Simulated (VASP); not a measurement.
Crystal: CuF.

```
Cu F
1.0
     3.00874    0.00000    0.00000
    -1.50437    2.60564    0.00000
     0.00000    0.00000    4.91325
Cu F
2 2
Direct
  0.00000 0.00000 0.00000
  0.33333 0.66667 0.50000
  0.00000 0.00000 0.37500
  0.33333 0.66667 0.87500
```

The cell was built by a generator and needn't be a form met in nature.

* Program: VASP 6.6.1
* Task: relaxation of cell and atoms
* Functional: PBE
* Potentials or basis: VASP PAW PBE potentials, release 64 (Cu, F)
* Cutoff: 600 eV
* k mesh: 9 × 9 × 4
* Occupations: gaussian, width 0.1 eV
* Spin: no spin polarisation

At the start: pressure 70.2 GPa; volume 9.63 Å³/atom.

Where does the relaxation end?

Over 4 steps the energy falls by 715.8 meV/atom and the volume is 14.31 Å³/atom (+48.6 %); space group P6_3mc (No. 186, to 0.05 Å).

Step by step:
| step | energy change (eV) | largest force (eV/Å) | pressure (GPa) | volume (Å³) |
| --- | --- | --- | --- | --- |
| 1 | 0.0000 | 0.0684 | 70.16 | 38.52 |
| 2 | -2.5028 | 0.0135 | -10.45 | 67.13 |
| 3 | -2.8587 | 0.0518 | 1.46 | 56.13 |
| 4 | -2.8631 | 0.0475 | -0.19 | 57.23 |

Final structure:
```xyz
4
Lattice="3.4238 0.0000 0.0000 -1.7119 2.9651 0.0000 0.0000 0.0000 5.6368" Properties=species:S:1:pos:R:3 pbc="T T T"
Cu    3.4238    0.0000    0.0028
Cu    0.0000    1.9767    2.8212
F     1.7119    2.9651    2.1110
F     0.0000    1.9767    4.9293
```

Caveat: the volume moved by over 15 % at a fixed basis, so the end points are rough; the run has no spin polarisation.

Timing: the PBE cell relaxation behind this (4 atoms in its input) needed 51 s on one MPI rank of Intel Xeon 6975P-C (Granite Rapids). Launch command: `mpirun -np 1 vasp_std > vasp.out`. The host was shared with other jobs.
